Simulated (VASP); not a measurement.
Computed with PBEsol GGA, VASP's PBE PAW potentials (set 64) (plane waves; VASP). For the alloy's cell: Run with 400 eV cut-off, 9×9×3 Γ-centred mesh, tetrahedra with Blöchl corrections, potentials In_d Sb Al.

```csv
end member,E (eV/atom),V (Å³/atom),gap (eV)
AlSb (zinc blende),-4.4335,29.34,1.13
InSb (zinc blende),-3.8500,34.62,0.00
```

An ordered cell with a fraction 0.75 of the second end member relaxes to

```yaml
crystal:
  lattice:
    - [0.00000, 3.21516, 3.21516]
    - [3.21516, 0.00000, 3.21516]
    - [12.86241, 12.86241, -0.00176]
  atoms:
    - { symbol: In, position: [0.00808, 0.00808, 0.99394] }
    - { symbol: In, position: [0.00034, 0.00034, 0.24975] }
    - { symbol: In, position: [0.99310, 0.99310, 0.50518] }
    - { symbol: Sb, position: [0.25324, 0.25324, 0.06007] }
    - { symbol: Sb, position: [0.24564, 0.24564, 0.31577] }
    - { symbol: Sb, position: [0.23850, 0.23850, 0.57112] }
    - { symbol: Sb, position: [0.26194, 0.26194, 0.80355] }
    - { symbol: Al, position: [0.99917, 0.99917, 0.75062] }
```

Unless said otherwise, spin-orbit coupling is left out, though it shifts the bands of the heavy elements here.

Q: Estimate the mixing energy, the deviation from a linear volume and the gap.

A: Its energy is -3.9850 eV/atom, so the mixing energy is 11 meV/atom. The volume of 33.24 Å³/atom lies -0.2 % from the linear mean. The cell is without a gap at this level.
